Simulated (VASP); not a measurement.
Method: PBE GGA, VASP's PBE PAW potentials (set 64) (plane waves; VASP 6.6.1).

VASP ran on this input.

POSCAR:
```
CsPbBr3
1
    8.3338050000     0.0000000000     0.0000000000
    0.0000000000    11.7102290000     0.0000000000
    0.0000000000     0.0000000000     7.9860450000
Cs Pb Br
4 4 12
Direct
  0.4398400000   0.2500000000   0.5194500000
  0.5601600000   0.7500000000   0.4805500000
  0.0601600000   0.7500000000   0.0194500000
  0.9398400000   0.2500000000   0.9805500000
  0.0000000000   0.5000000000   0.5000000000
  0.5000000000   0.5000000000   0.0000000000
  0.5000000000   0.0000000000   0.0000000000
  0.0000000000   0.0000000000   0.5000000000
  0.9937400000   0.7500000000   0.5596700000
  0.0062600000   0.2500000000   0.4403300000
  0.5062600000   0.2500000000   0.0596700000
  0.4937400000   0.7500000000   0.9403300000
  0.2010200000   0.0317000000   0.8027900000
  0.7989800000   0.9683000000   0.1972100000
  0.2989800000   0.9683000000   0.3027900000
  0.7010200000   0.0317000000   0.6972100000
  0.7010200000   0.4683000000   0.6972100000
  0.2989800000   0.5317000000   0.3027900000
  0.7989800000   0.5317000000   0.1972100000
  0.2010200000   0.4683000000   0.8027900000
```

INCAR:
```
SYSTEM = CsPbBr3
PREC = Accurate; ENCUT = 300; LREAL = Auto
LASPH = T
EDIFF = 1E-6; NELM = 100; ALGO = Normal
LMAXMIX = 4
ISMEAR = 0; SIGMA = 0.02
GGA = PE
ISIF = 2
LWAVE = F; LCHARG = F
```

### KPOINTS
```
Automatic mesh
0
Gamma
2 1 2
0 0 0
```

POTCAR, in this order: Cs_sv Pb_d Br (PBE.64 set). Program: vasp_std.

At this cut-off the stress carries a Pulay error, which pulls relaxed volumes low. Unless said otherwise, spin-orbit coupling is left out, though it shifts the bands of the heavy elements here.

Task: Predict the energy per atom (σ→0), pressure, largest force, band gap (on the k-mesh).

Result: 
- energy per atom (σ→0) = -3.141 eV/atom
- band gap (on the k-mesh) = 1.86 eV
- pressure = 1.98 GPa
- largest force = 0.268 eV/Å

**OSZICAR**
```
...
DAV:   8    -0.628208837029E+02   -0.40156E-01   -0.31516E-01  1104   0.228E+00    0.558E-01
DAV:   9    -0.628234468427E+02   -0.25631E-02   -0.41477E-02  1200   0.831E-01    0.180E-01
DAV:  10    -0.628251148972E+02   -0.16681E-02   -0.51835E-03   975   0.193E-01    0.112E-01
DAV:  11    -0.628260462234E+02   -0.93133E-03   -0.10982E-03  1096   0.129E-01    0.258E-02
DAV:  12    -0.628260842408E+02   -0.38017E-04   -0.75363E-05  1238   0.359E-02    0.168E-02
DAV:  13    -0.628260897384E+02   -0.54976E-05   -0.37194E-05   944   0.165E-02    0.370E-03
DAV:  14    -0.628260895597E+02    0.17870E-06   -0.23367E-06   759   0.532E-03
   1 F= -.62826090E+02 E0= -.62826090E+02  d E =-.154408E-17
```

The structure comes from a computed database's CsPbBr3 entry; how it stands against other phases isn't given here. The cell was not relaxed at this level. The k-mesh is coarse (spacing up to 0.54 per Å, 2π included), so the numbers may not be converged in it.
